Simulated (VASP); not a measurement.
All values below come from revPBE GGA, VASP's PBE PAW potentials (set 64) (plane waves; VASP).

VASP ran on this input.

### POSCAR
```
EuS
1
    0.0000000000     2.9667452620     2.9667452620
    2.9667452620    -0.0000000000     2.9667452620
    2.9667452620     2.9667452620     0.0000000000
Eu S
1 1
Direct
  0.0000000000   0.0000000000   0.0000000000
  0.5000000000   0.5000000000   0.5000000000
```

**INCAR**
```
! general
SYSTEM =EuS
PREC   =Accurate
ENCUT  =520
LREAL  =.FALSE.
LASPH  =.TRUE.

! electronic loop
EDIFF  =1E-7
NELM   =100
ALGO   =Normal
LMAXMIX=6

! smearing
ISMEAR =-5

! functional
GGA    =RE

! ions
ISIF   =2

! output
LWAVE  =.FALSE.
LCHARG =.TRUE.
LORBIT =11
NEDOS  =601
```

File KPOINTS:
```
Automatic mesh
0
Gamma
9 9 9
0 0 0
```

POTCAR, in this order: Eu_2 S (PBE.64 set). Program: vasp_std.

Output of the run:

**OUTCAR**
```
 ion  position               nearest neighbor table
   1  0.000  0.000  0.000-   2 2.97   2 2.97   2 2.97   2 2.97   2 2.97   2 2.97
   2  0.500  0.500  0.500-   1 2.97   1 2.97   1 2.97   1 2.97   1 2.97   1 2.97
  LATTYP: Found a face centered cubic cell.
 ALAT       =     5.9334905240
 Subroutine PRICEL returns:
 Original cell was already a primitive cell.
 Subroutine GETGRP returns: Found 48 space group operations
The static configuration has the point symmetry O_h .
The dynamic configuration has the point symmetry O_h .
 Subroutine INISYM returns: Found 48 space group operations
 Subroutine IBZKPT returns following result:
 Found     35 irreducible k-points:

 Following reciprocal coordinates:
            Coordinates               Weight
  0.000000  0.000000  0.000000      1.000000
  0.111111  0.000000  0.000000      8.000000
  0.222222  0.000000  0.000000      8.000000
  0.333333  0.000000  0.000000      8.000000
  0.444444  0.000000  0.000000      8.000000
  0.111111  0.111111  0.000000      6.000000
  0.222222  0.111111  0.000000     24.000000
  0.333333  0.111111  0.000000     24.000000
  0.444444  0.111111  0.000000     24.000000
...
```

**OSZICAR**
```
       N       E                     dE             d eps       ncg     rms          rms(c)
DAV:   1     0.733278283187E+02    0.73328E+02   -0.59003E+03   786   0.111E+03
DAV:   2    -0.343673296291E+01   -0.76765E+02   -0.72870E+02  1123   0.290E+02
DAV:   3    -0.102046983353E+02   -0.67680E+01   -0.66829E+01  1261   0.672E+01
DAV:   4    -0.103294055185E+02   -0.12471E+00   -0.12449E+00  1241   0.802E+00
DAV:   5    -0.103311164807E+02   -0.17110E-02   -0.17099E-02  1269   0.940E-01    0.129E+01
DAV:   6    -0.100301999150E+02    0.30092E+00   -0.91449E-01  1236   0.567E+00    0.917E+00
DAV:   7    -0.100541944064E+02   -0.23994E-01   -0.18688E-01  1332   0.294E+00    0.317E+00
DAV:   8    -0.100616092515E+02   -0.74148E-02   -0.24185E-02  1083   0.110E+00    0.123E-01
DAV:   9    -0.100624613497E+02   -0.85210E-03   -0.13278E-03  1147   0.327E-01    0.152E-01
DAV:  10    -0.100631231502E+02   -0.66180E-03   -0.12505E-03   935   0.240E-01    0.906E-02
DAV:  11    -0.100631032044E+02    0.19946E-04   -0.17741E-04  1198   0.120E-01    0.146E-02
DAV:  12    -0.100631045789E+02   -0.13744E-05   -0.73193E-06  1019   0.213E-02    0.174E-02
DAV:  13    -0.100631055409E+02   -0.96204E-06   -0.30711E-06  1103   0.144E-02    0.426E-03
DAV:  14    -0.100631056773E+02   -0.13641E-06   -0.19953E-06  1305   0.833E-03    0.284E-03
DAV:  15    -0.100631057639E+02   -0.86610E-07   -0.32332E-08   636   0.173E-03
   1 F= -.10063106E+02 E0= -.10063106E+02  d E =0.000000E+00
```

**OUTCAR**
```
------------------------ aborting loop because EDIFF is reached ----------------------------------------
  FORCE on cell =-STRESS in cart. coord.  units (eV):
  Direction    XX          YY          ZZ          XY          YZ          ZX
  --------------------------------------------------------------------------------------
  Total       -0.0007879     -0.0007879     -0.0007879      0.0000000     -0.0000000      0.0000000
  in kB       -0.0241718     -0.0241718     -0.0241718      0.0000000     -0.0000000      0.0000000
  external PRESSURE =      -0.0241718 kB  Pullay stress =       0.0000000 kB
  volume of cell :       52.22
      direct lattice vectors                 reciprocal lattice vectors
     0.000000000  2.966745262  2.966745262    -0.168534861  0.168534861  0.168534861
     2.966745262  0.000000000  2.966745262     0.168534861 -0.168534861  0.168534861
     2.966745262  2.966745262  0.000000000     0.168534861  0.168534861 -0.168534861
  FREE ENERGIE OF THE ION-ELECTRON SYSTEM (eV)
  ---------------------------------------------------
  free  energy   TOTEN  =       -10.0631057639 eV

  energy  without entropy=      -10.0631057639  energy(sigma->0) =      -10.06310576

 total charge

# of ion       s       p       d       tot
------------------------------------------
    1        0.251   6.570   0.624   7.445
    2        1.318   2.468   0.000   3.786
--------------------------------------------------
tot          1.569   9.039   0.624  11.231
```
(Selected blocks of OUTCAR.)

The 4f electrons are frozen in the core of the lanthanide potential, so 4f levels, which can set the real gap, and their magnetism are missing.

The compound is EuS in the rock salt structure. It was relaxed first.
